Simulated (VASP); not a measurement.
# I (P6_3/mmc) in VASP: single point with PBE

Aim: the single point of I with PBE.

Everything below comes from runs of VASP 6.6.1. Logs are shortened: lines on timing, memory, paths and dates and some standing lists are left out, and cuts for length are marked.

## (1) The cell of the first run

The structure is hexagonal, space group P6_3/mmc (No. 194). The conventional cell has a = 3.676 Å, b = 3.676 Å, c = 6.932 Å, α = 90.00°, β = 90.00°, γ = 120.00°. Within 4.8 Å of I (site symmetry -6m2) lie 12 I at 3.68 to 4.06 Å.

## (2) Single point, PBE

POSCAR reads:

```
I
1.0
    1.8377600000      3.1830940000      0.0000000000
   -1.8377600000      3.1830940000      0.0000000000
    0.0000000000      0.0000000000      6.9315780000
I
2
Direct
    0.3333300000      0.3333400000      0.2500000000
    0.6666600000      0.6666700000      0.7500000000
```

INCAR.step1 reads:

```
SYSTEM = I
PREC = Accurate
ENCUT = 520
EDIFF = 1E-7
ISMEAR = 1
SIGMA = 0.0139
LREAL = .False.
LASPH = .True.
NELM = 60
ALGO = Normal
ISIF = 2
LWAVE = .False.
LCHARG = .True.
GGA = PE
NBANDS = 14
```

KPOINTS.step1 reads:

```
Automatic mesh
0
Gamma
  8 8 4
  0 0 0
```

INCAR.step2 reads:

```
SYSTEM = I
PREC = Accurate
ENCUT = 520
EDIFF = 1E-7
ISMEAR = -5
SIGMA = 0.0139
LREAL = .False.
LASPH = .True.
NELM = 60
ALGO = Normal
ISIF = 2
LWAVE = .False.
LCHARG = .False.
GGA = PE
LORBIT = 10
NBANDS = 14
NEDOS = 2001
ICHARG = 11
```

KPOINTS.step2 reads:

```
Automatic mesh
0
Gamma
  12 12 6
  0 0 0
```

Potentials or basis: VASP PAW PBE potentials, release 64 (I).

Run with:

```bash
cat potpaw_PBE.64/I/POTCAR > POTCAR
cp INCAR.step1 INCAR
cp KPOINTS.step1 KPOINTS
mpirun -np 1 vasp_std > vasp.out
cp INCAR.step2 INCAR
cp KPOINTS.step2 KPOINTS
mpirun -np 1 vasp_std > vasp.out
```

OUTCAR:

```text
SYSTEM = I
   PREC = Accurate
   ENCUT = 520
   EDIFF = 1E-7
   ISMEAR = -5
   LREAL = .False.
   LASPH = .True.
   NELM = 60
   ISIF = 2
   GGA = PE
   LORBIT = 10
   ICHARG = 11

 ion  position               nearest neighbor table
   1  0.333  0.333  0.250-
   2  0.667  0.667  0.750-

  LATTYP: Found a hexagonal cell.
 ALAT       =     3.6755202666
 C/A-ratio  =     1.8858766915

  Lattice vectors:

 A1 = (   1.8377600000,  -3.1830940000,   0.0000000000)
 A2 = (   1.8377600000,   3.1830940000,   0.0000000000)
 A3 = (   0.0000000000,   0.0000000000,   6.9315780000)

Analysis of symmetry for initial positions (statically):
=====================================================================
 Subroutine PRICEL returns:
 Original cell was already a primitive cell.

 Routine SETGRP: Setting up the symmetry group for a
 hexagonal supercell.

 Subroutine GETGRP returns: Found  8 space group operations
 (whereof  2 operations were pure point group operations)
 out of a pool of 24 trial point group operations.

The static configuration has the point symmetry C_2 .
 The point group associated with its full space group is D_2h.

Analysis of symmetry for dynamics (positions and initial velocities):
=====================================================================
 Subroutine PRICEL returns:
 Original cell was already a primitive cell.

 Routine SETGRP: Setting up the symmetry group for a
 hexagonal supercell.

 Subroutine GETGRP returns: Found  8 space group operations
 (whereof  2 operations were pure point group operations)
 out of a pool of 24 trial point group operations.

The dynamic configuration has the point symmetry C_2 .
 The point group associated with its full space group is D_2h.

 Subroutine INISYM returns: Found  8 space group operations
 (whereof  2 operations are pure point group operations),
 and found     1 'primitive' translations

----------------------------------------------------------------------------------------

                                     Primitive cell

  volume of cell :      81.0962

  direct lattice vectors                    reciprocal lattice vectors
     1.837760000  3.183094000  0.000000000     0.272070347  0.157079873  0.000000000
    -1.837760000  3.183094000  0.000000000    -0.272070347  0.157079873  0.000000000
     0.000000000  0.000000000  6.931578000     0.000000000  0.000000000  0.144267294

  length of vectors
     3.675520267  3.675520267  6.931578000     0.314159768  0.314159768  0.144267294

  position of ions in fractional coordinates (direct lattice)
     0.333330000  0.333340000  0.250000000
     0.666660000  0.666670000  0.750000000

  ion indices of the primitive-cell ions
   primitive index   ion index
                 1           1
                 2           2

----------------------------------------------------------------------------------------

 KPOINTS: Automatic mesh

Automatic generation of k-mesh.
 Grid dimensions read from file:
 generate k-points for:   12   12    6

 Generating k-lattice:

  Cartesian coordinates                     Fractional coordinates (reciprocal lattice)
     0.022672529  0.013089989  0.000000000     0.083333333  0.000000000  0.000000000
    -0.022672529  0.013089989  0.000000000     0.000000000  0.083333333  0.000000000
     0.000000000  0.000000000  0.024044549     0.000000000  0.000000000  0.166666667

  Length of vectors
     0.026179981  0.026179981  0.024044549

  Shift w.r.t. Gamma in fractional coordinates (k-lattice)
     0.000000000  0.000000000  0.000000000

 TETIRR: Found   1296 inequivalent tetrahedra from     5184

 Subroutine IBZKPT returns following result:
 ===========================================

 Found    172 irreducible k-points:

 Following reciprocal coordinates:
            Coordinates               Weight
  0.000000  0.000000  0.000000      1.000000
  0.083333  0.000000  0.000000      4.000000
  0.083333  0.083333  0.000000      2.000000
  0.166667  0.000000  0.000000      4.000000
  0.166667  0.166667  0.000000      2.000000
  0.250000  0.000000  0.000000      4.000000
[... 16 lines left out ...]
  0.333333  0.416667  0.000000      4.000000
 -0.083333  0.333333  0.000000      4.000000
 [... further k-points ...]
   k-points           NKPTS =    172   k-points in BZ     NKDIM =    172   number of bands    NBANDS=     14
   number of dos      NEDOS =   2001   number of ions     NIONS =      2
   total plane-waves  NPLWV =  42336
   dimension x,y,z NGX =    28 NGY =   28 NGZ =   54
   dimension x,y,z NGXF=    56 NGYF=   56 NGZF=  108
   ions per type =               2
   NGX,Y,Z   is equivalent  to a cutoff of  12.66, 12.66, 12.95 a.u.
   NGXF,Y,Z  is equivalent  to a cutoff of  25.33, 25.33, 25.90 a.u.
 SYSTEM =  I
   PREC   = accura    normal or accurate (medium, high low for compatibility)
   ISTART =      0    job   : 0-new  1-cont  2-samecut
   ICHARG =     11    charge: 1-file 2-atom 10-const
   ISPIN  =      1    spin polarized calculation?
   LNONCOLLINEAR =      F non collinear calculations
   LSORBIT =      F    spin-orbit coupling
   LASPH  =      T    aspherical Exc in radial PAW
   ENCUT  =  520.0 eV  38.22 Ry    6.18 a.u.   6.83  6.83 12.89*2*pi/ulx,y,z
   NELM   =     60;   NELMIN=  2; NELMDL=  0     # of ELM steps
   EDIFF  = 0.1E-06   stopping-criterion for ELM
   LREAL  =      F    real-space projection
   EDIFFG = 0.1E-05   stopping-criterion for IOM
   NSW    =      0    number of steps for IOM
   IBRION =     -1    ionic relax: 0-MD 1-quasi-New 2-CG
   NFREE  =      0    steps in history (QN), initial steepest desc. (CG)
   ISIF   =      2    stress and relaxation
   ISYM   =      2    0-nonsym 1-usesym 2-fastsym
   POTIM  = 0.5000    time-step for ionic-motion
   TEBEG  =    0.0;   TEEND  =   0.0 temperature during run
   PSTRESS=    0.0 pullay stress
   NELECT =      14.0000    total number of electrons
   NUPDOWN=      -1.0000    fix difference up-down
   EMIN   =  10.00;   EMAX   =-10.00  energy-range for DOS
   EFERMI =   0.00;   METHOD = LEGACY
   ISMEAR =    -5;   SIGMA  =   0.01  broadening in eV -4-tet -1-fermi 0-gaus
   EFERMI_NEDOS =   21; number of points for ismear=-14 and -15
   IALGO  =     38    algorithm
   IMIX   =      4    mixing-type and parameters
     AMIX     =   0.40;   BMIX     =  1.00
     AMIX_MAG =   1.60;   BMIX_MAG =  1.00
  volume/ion in A,a.u.               =      40.55       273.63
  Fermi-wavevector in a.u.,A,eV,Ry     =   0.911557  1.722594 11.305584  0.830937
  Thomas-Fermi vector in A             =   2.035851
   LORBIT       =     10    0 simple, 1 ext, 2 COOP (PROOUT), +10 PAW based schemes
   GGA     = PE    functional components
   LHFCALC =     F    Hartree Fock is set to
   AEXX    =    0.0000 exact exchange contribution
   IVDW    =     0    specifies the selected vdW correction
   LEPSILON=     F    determine dielectric tensor
   LRPA    =     F    only Hartree local field effects (RPA)
 non-spin polarized calculation
 Fermi weights with tetrahedron method with Bloechl corrections
  energy-cutoff  :      520.00
  volume of cell :       81.10
 maximum number of plane-waves:      2208

 number of electron      13.9999999 magnetization

 Free energy of the ion-electron system (eV)
  ---------------------------------------------------
  ext. energy  EPLUGINS =         0.00000000
  ---------------------------------------------------
  free energy    TOTEN  =        -2.06086003 eV

  energy without entropy =       -2.06086003  energy(sigma->0) =       -2.06086003

 E-fermi :   2.7228     XC(G=0):  -8.4270

 val. band max:        2.8268756795   @ k =   0.0833   0.0000   0.0000
 cond. band min:       2.7457753372   @ k =   0.2500   0.3333   0.5000
 fundamental gap:     -0.0811003423
 Fermi energy:         2.7228064740

 k-point     1 :       0.0000    0.0000    0.0000
  band No.  band energies     occupation
      1      -9.9072      2.00000
      2      -9.3039      2.00000
      3      -0.6548      2.00000
      4       2.8140      0.74380
      5       3.5621      0.00000
      6       3.5621      0.00000
      7       3.8454      0.00000
      8       3.8454      0.00000
      9       9.0252      0.00000
     10      10.0857      0.00000
     11      11.3908      0.00000
     12      12.7584      0.00000
     13      12.7584      0.00000
     14      13.3581      0.00000

 k-point     2 :       0.0833    0.0000    0.0000
  band No.  band energies     occupation
      1      -9.8471      2.00000
      2      -9.2539      2.00000
      3      -0.5764      2.00000
      4       2.8269      1.23169
      5       3.1176     -0.05756
      6       3.4289      0.00000
      7       3.4467      0.00000
      8       3.7843      0.00000
      9       9.2658      0.00000
     10      10.4817      0.00000
     11      11.5791      0.00000
     12      12.3904      0.00000
     13      12.9205      0.00000
     14      13.0146      0.00000
[... 343 lines left out ...]
      1      -8.9324      2.00000
      2      -8.5949      2.00000
      3      -0.3051      2.00000
      4       0.1105      2.00000
      5       0.7858      2.00000
      6       2.2016      2.00000
      7       2.6056      2.03058
      8       2.7636      0.57560
      9       9.4901      0.00000
     10       9.6066      0.00000
     11      10.3855      0.00000
     12      11.8909      0.00000
     13      11.9500      0.00000
     14      13.0226      0.00000

 k-point    24 :      -0.0833    0.3333    0.0000
  band No.  band energies     occupation
      1      -8.9324      2.00000
      2      -8.5949      2.00000
      3      -0.3051      2.00000
      4       0.1105      2.00000
      5       0.7858      2.00000
      6       2.2016      2.00000
      7       2.6057      2.03769
      8       2.7636      0.57680
      9       9.4901      0.00000
     10       9.6066      0.00000
     11      10.3854      0.00000
     12      11.8909      0.00000
     13      11.9500      0.00000
     14      13.0226      0.00000

 [... further k-points ...]

------------------------ aborting loop because EDIFF is reached ----------------------------------------

  FORCE on cell =-STRESS in cart. coord.  units (eV):
  Direction    XX          YY          ZZ          XY          YZ          ZX
  --------------------------------------------------------------------------------------
  -------------------------------------------------------------------------------------
  Total       -1.6780554     -1.6759147      0.3067048      0.0000000      0.0000000      0.0000000
  in kB      -33.1525174    -33.1102245      6.0594153      0.0000000      0.0000000      0.0000000
  external PRESSURE =     -20.0677756 kB  Pullay stress =       0.0000000 kB

 VOLUME and BASIS-vectors are now :
 -----------------------------------------------------------------------------
  energy-cutoff  :      520.00
  volume of cell :       81.10
      direct lattice vectors                 reciprocal lattice vectors
     1.837760000  3.183094000  0.000000000     0.272070347  0.157079873  0.000000000
    -1.837760000  3.183094000  0.000000000    -0.272070347  0.157079873  0.000000000
     0.000000000  0.000000000  6.931578000     0.000000000  0.000000000  0.144267294

 POSITION                                       TOTAL-FORCE (eV/Angst)
 -----------------------------------------------------------------------------------
     -0.00002      2.12207      1.73289         0.000000      0.000100     -0.000000
     -0.00002      4.24411      5.19868         0.000000     -0.000100      0.000000
 -----------------------------------------------------------------------------------
    total drift:                                0.000000      0.000000     -0.000000

  FREE ENERGIE OF THE ION-ELECTRON SYSTEM (eV)
  ---------------------------------------------------
  free  energy   TOTEN  =        -2.0608600321 eV

  energy  without entropy=       -2.0608600321  energy(sigma->0) =       -2.06086003

 total charge

# of ion       s       p       d       tot
------------------------------------------
    1        1.543   2.584   0.014   4.141
    2        1.543   2.584   0.014   4.141
--------------------------------------------------
tot          3.086   5.169   0.027   8.282
```

Run time: 93 s. Hardware: 1 thread of Intel Xeon Platinum 8488C (Sapphire Rapids), shared host; peak memory 0.29 GiB.

What came out:

```yaml
Valence_electrons_inside_the_program's_atomic_spheres: I 4.14
```

Caveat: spin-orbit coupling is left out, which moves the levels of the heavy elements; this functional lacks dispersion, which binds layers or chains, so the pressure and a relaxed spacing across them are unreliable.
